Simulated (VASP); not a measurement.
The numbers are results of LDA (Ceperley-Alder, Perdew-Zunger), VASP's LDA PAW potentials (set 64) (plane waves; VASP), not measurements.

VASP input:

File POSCAR:
```
TiSe2
1
    1.7062966712    -2.9553925918     0.0000000000
    1.7062966712     2.9553925918     0.0000000000
    0.0000000000     0.0000000000     5.7246064301
Ti Se
1 2
Direct
  0.0000000000   0.0000000000   0.0000000000
  0.3333330000   0.6666670000   0.2653680438
  0.6666670000   0.3333330000   0.7346319562
```

File KPOINTS:
```
Automatic mesh
0
Gamma
10 10 6
0 0 0
```

INCAR:
```
SYSTEM = TiSe2
PREC = Accurate; ENCUT = 520; LREAL = .FALSE.
LASPH = .TRUE.
EDIFF = 1E-7; NELM = 100; ALGO = Normal
LMAXMIX = 4
ISMEAR = 1; SIGMA = 0.1
IBRION = 2; NSW = 30; ISIF = 4
EDIFFG = -0.01
LWAVE = .FALSE.; LCHARG = .FALSE.
```

POTCAR, in this order: Ti_sv Se (LDA.64 set). Program: vasp_std.

Output of the run:

OSZICAR:
```
       N       E                     dE             d eps       ncg     rms          rms(c)
DAV:   1     0.199190820098E+03    0.19919E+03   -0.11882E+04  2304   0.150E+03
DAV:   2    -0.416158189792E+01   -0.20335E+03   -0.20153E+03  2592   0.376E+02
DAV:   3    -0.223675612014E+02   -0.18206E+02   -0.17737E+02  3496   0.101E+02
DAV:   4    -0.228561652555E+02   -0.48860E+00   -0.48840E+00  2928   0.169E+01
DAV:   5    -0.228746161883E+02   -0.18451E-01   -0.18450E-01  3568   0.266E+00    0.132E+01
DAV:   6    -0.217506710875E+02    0.11239E+01   -0.40031E+01  3064   0.476E+01    0.999E+00
DAV:   7    -0.205378224206E+02    0.12128E+01   -0.22599E+01  3184   0.327E+01    0.487E+00
DAV:   8    -0.203477704859E+02    0.19005E+00   -0.25814E+00  2880   0.126E+01    0.150E+00
DAV:   9    -0.203230961598E+02    0.24674E-01   -0.22312E-01  2856   0.399E+00    0.393E-01
DAV:  10    -0.203234284307E+02   -0.33227E-03   -0.14538E-02  2864   0.112E+00    0.167E-01
DAV:  11    -0.203234499008E+02   -0.21470E-04   -0.76958E-03  3440   0.612E-01    0.131E-01
DAV:  12    -0.203232162611E+02    0.23364E-03   -0.12852E-03  3072   0.246E-01    0.350E-02
DAV:  13    -0.203232150352E+02    0.12259E-05   -0.40299E-05  2824   0.526E-02    0.106E-02
DAV:  14    -0.203232135529E+02    0.14822E-05   -0.11146E-05  3344   0.220E-02    0.283E-03
DAV:  15    -0.203232135509E+02    0.20000E-08   -0.23295E-07  2208   0.486E-03
   1 F= -.20323214E+02 E0= -.20323094E+02  d E =-.203232E+02
       N       E                     dE             d eps       ncg     rms          rms(c)
DAV:   1    -0.203291775932E+02   -0.59640E-02   -0.45620E-01  2304   0.444E+00    0.290E-01
DAV:   2    -0.203306291296E+02   -0.14515E-02   -0.20709E-02  2624   0.893E-01    0.166E-01
DAV:   3    -0.203305484235E+02    0.80706E-04   -0.10173E-03  3008   0.233E-01    0.128E-01
DAV:   4    -0.203305094710E+02    0.38952E-04   -0.70394E-04  3480   0.194E-01    0.754E-02
DAV:   5    -0.203304674341E+02    0.42037E-04   -0.20389E-04  2928   0.110E-01    0.696E-03
DAV:   6    -0.203304675447E+02   -0.11061E-06   -0.85359E-06  2448   0.249E-02    0.426E-03
DAV:   7    -0.203304674773E+02    0.67382E-07   -0.33367E-07  2616   0.452E-03
   2 F= -.20330467E+02 E0= -.20330184E+02  d E =-.725393E-02
       N       E                     dE             d eps       ncg     rms          rms(c)
DAV:   1    -0.203310264209E+02   -0.55888E-03   -0.10394E-01  2304   0.212E+00    0.140E-01
DAV:   2    -0.203313597662E+02   -0.33335E-03   -0.47111E-03  2640   0.427E-01    0.787E-02
DAV:   3    -0.203313410541E+02    0.18712E-04   -0.22035E-04  2952   0.108E-01    0.606E-02
DAV:   4    -0.203313328518E+02    0.82023E-05   -0.16006E-04  3480   0.919E-02    0.362E-02
DAV:   5    -0.203313228358E+02    0.10016E-04   -0.49308E-05  2912   0.538E-02    0.334E-03
DAV:   6    -0.203313228681E+02   -0.32292E-07   -0.20821E-06  2464   0.123E-02    0.209E-03
DAV:   7    -0.203313228501E+02    0.17977E-07   -0.74375E-08  1712   0.220E-03
   3 F= -.20331323E+02 E0= -.20331005E+02  d E =-.810930E-02
       N       E                     dE             d eps       ncg     rms          rms(c)
DAV:   1    -0.203328835192E+02   -0.15607E-02   -0.66408E-02  2304   0.293E+00    0.226E-01
DAV:   2    -0.203324905698E+02    0.39295E-03   -0.12286E-02  2592   0.824E-01    0.193E-01
DAV:   3    -0.203319940420E+02    0.49653E-03   -0.51812E-03  3112   0.525E-01    0.850E-02
DAV:   4    -0.203318307854E+02    0.16326E-03   -0.66932E-04  2952   0.185E-01    0.179E-02
DAV:   5    -0.203318272195E+02    0.35659E-05   -0.33724E-05  2424   0.505E-02    0.639E-03
DAV:   6    -0.203318268334E+02    0.38617E-06   -0.22061E-06  3152   0.123E-02    0.207E-03
DAV:   7    -0.203318267332E+02    0.10014E-06   -0.28092E-07  2104   0.494E-03    0.674E-04
DAV:   8    -0.203318267285E+02    0.46684E-08   -0.27436E-08  1232   0.160E-03
   4 F= -.20331827E+02 E0= -.20331524E+02  d E =-.503878E-03
       N       E                     dE             d eps       ncg     rms          rms(c)
DAV:   1    -0.203324561960E+02   -0.62946E-03   -0.29640E-02  2304   0.196E+00    0.151E-01
DAV:   2    -0.203322806209E+02    0.17558E-03   -0.54774E-03  2576   0.550E-01    0.129E-01
DAV:   3    -0.203320597939E+02    0.22083E-03   -0.23017E-03  3112   0.350E-01    0.568E-02
DAV:   4    -0.203319871214E+02    0.72672E-04   -0.29678E-04  2952   0.123E-01    0.119E-02
DAV:   5    -0.203319855354E+02    0.15861E-05   -0.14819E-05  2416   0.335E-02    0.423E-03
DAV:   6    -0.203319853630E+02    0.17239E-06   -0.97338E-07  3072   0.814E-03    0.137E-03
DAV:   7    -0.203319853184E+02    0.44547E-07   -0.11775E-07  1408   0.329E-03
   5 F= -.20331985E+02 E0= -.20331698E+02  d E =-.662468E-03
       N       E                     dE             d eps       ncg     rms          rms(c)
DAV:   1    -0.203337783026E+02   -0.17929E-02   -0.11861E-01  2304   0.392E+00    0.301E-01
DAV:   2    -0.203330704990E+02    0.70780E-03   -0.21642E-02  2568   0.109E+00    0.257E-01
DAV:   3    -0.203322014255E+02    0.86907E-03   -0.91245E-03  3088   0.697E-01    0.114E-01
DAV:   4    -0.203319105154E+02    0.29091E-03   -0.11916E-03  2976   0.253E-01    0.236E-02
DAV:   5    -0.203319042279E+02    0.62875E-05   -0.61009E-05  2400   0.679E-02    0.847E-03
DAV:   6    -0.203319035484E+02    0.67944E-06   -0.39446E-06  3136   0.165E-02    0.273E-03
DAV:   7    -0.203319033765E+02    0.17190E-06   -0.49200E-07  2560   0.648E-03    0.901E-04
DAV:   8    -0.203319033663E+02    0.10208E-07   -0.41100E-08  1256   0.192E-03
   6 F= -.20331903E+02 E0= -.20331654E+02  d E =-.580516E-03
       N       E                     dE             d eps       ncg     rms          rms(c)
DAV:   1    -0.203328266033E+02   -0.92323E-03   -0.50814E-02  2304   0.257E+00    0.199E-01
DAV:   2    -0.203325264445E+02    0.30016E-03   -0.94732E-03  2576   0.723E-01    0.169E-01
DAV:   3    -0.203321448657E+02    0.38158E-03   -0.39322E-03  3120   0.457E-01    0.742E-02
DAV:   4    -0.203320207042E+02    0.12416E-03   -0.49963E-04  2944   0.158E-01    0.155E-02
DAV:   5    -0.203320179975E+02    0.27067E-05   -0.24399E-05  2416   0.427E-02    0.537E-03
DAV:   6    -0.203320177029E+02    0.29457E-06   -0.16119E-06  3136   0.102E-02    0.177E-03
DAV:   7    -0.203320176309E+02    0.71994E-07   -0.18743E-07  1696   0.414E-03
   7 F= -.20332018E+02 E0= -.20331742E+02  d E =-.694781E-03
```

OUTCAR:
```
------------------------ aborting loop because EDIFF is reached ----------------------------------------
  FORCE on cell =-STRESS in cart. coord.  units (eV):
  Direction    XX          YY          ZZ          XY          YZ          ZX
  --------------------------------------------------------------------------------------
  Total        0.5720431      0.5720432      0.5750035      0.0000000      0.0000000     -0.0000000
  in kB       15.8742790     15.8742798     15.9564301      0.0000000      0.0000000     -0.0000000
  external PRESSURE =      15.9016630 kB  Pullay stress =       0.0000000 kB
  volume of cell :       57.74
      direct lattice vectors                 reciprocal lattice vectors
     1.708522998 -2.959248710 -0.000000000     0.292650436 -0.168961804  0.000000000
     1.708522998  2.959248710  0.000000000     0.292650436  0.168961804 -0.000000000
    -0.000000000  0.000000000  5.709696999     0.000000000 -0.000000000  0.175140642
  FREE ENERGIE OF THE ION-ELECTRON SYSTEM (eV)
  ---------------------------------------------------
  free  energy   TOTEN  =       -20.3320176309 eV

  energy  without entropy=      -20.3311913090  energy(sigma->0) =      -20.33174219

 reached required accuracy - stopping structural energy minimisation
```
(Selected blocks of OUTCAR.)

CONTCAR:
```
TiSe2
   1.00000000000000
     1.7085229980118770   -2.9592487101582479   -0.0000000000000000
     1.7085229980118770    2.9592487101582479    0.0000000000000000
    -0.0000000000000000    0.0000000000000000    5.7096969991858106
  Ti              Se
     1     2
Direct
     0.0000000000000000    0.0000000000000000    0.0000000000000000
     0.3333330000000032    0.6666669999999968    0.2701066298686475
     0.6666669999999968    0.3333330000000032    0.7298933701313525
```

**OUTCAR**
```
 val. band max:        5.9975656410   @ k =   0.1000  -0.0000   0.0000

 cond. band min:       6.0337484781   @ k =   0.5000  -0.0000   0.1667


 Fermi energy:         6.0160321725

 k-point     1 :       0.0000    0.0000    0.0000
  band No.  band energies     occupation
      1     -50.5890      2.00000
      2     -27.2394      2.00000
      3     -27.2030      2.00000
      4     -27.2030      2.00000
      5      -8.5177      2.00000
      6      -6.6352      2.00000
      7      -0.0067      2.00000
      8       3.7750      2.00000
      9       3.7751      2.00000
     10       6.5669     -0.00000
     11       6.5902     -0.00000
     12       6.5902     -0.00000
     13       6.6579     -0.00000
     14       6.8283     -0.00000
     15       6.8283     -0.00000
     16       9.4999      0.00000

 k-point     2 :       0.1000   -0.0000    0.0000
  band No.  band energies     occupation
      1     -50.5877      2.00000
      2     -27.2364      2.00000
      3     -27.2163      2.00000
      4     -27.2060      2.00000
      5      -8.3914      2.00000
      6      -6.5938      2.00000
      7       0.1554      2.00000
      8       3.4913      2.00000
      9       3.8071      2.00000
     10       5.5159      2.00000
     11       5.9976      1.30672
     12       6.4776     -0.00000
     13       6.5279     -0.00000
     14       7.1338     -0.00000
     15       7.2795     -0.00000
     16       9.3327      0.00000

 k-point     3 :       0.2000   -0.0000    0.0000
  band No.  band energies     occupation
      1     -50.5844      2.00000
      2     -27.2511      2.00000
      3     -27.2284      2.00000
      4     -27.2137      2.00000
      5      -8.0319      2.00000
      6      -6.4859      2.00000
      7       0.6201      2.00000
      8       2.8468      2.00000
      9       3.8703      2.00000
     10       3.8832      2.00000
     11       5.3544      2.00000
     12       5.7257      2.00032
     13       6.3982     -0.00000
...
```

The compound is TiSe2 in the 1T layered structure. This cell is one point of a volume scan, at 0.97 of the reference volume. Symmetry was kept, so distortions that lower it aren't found.
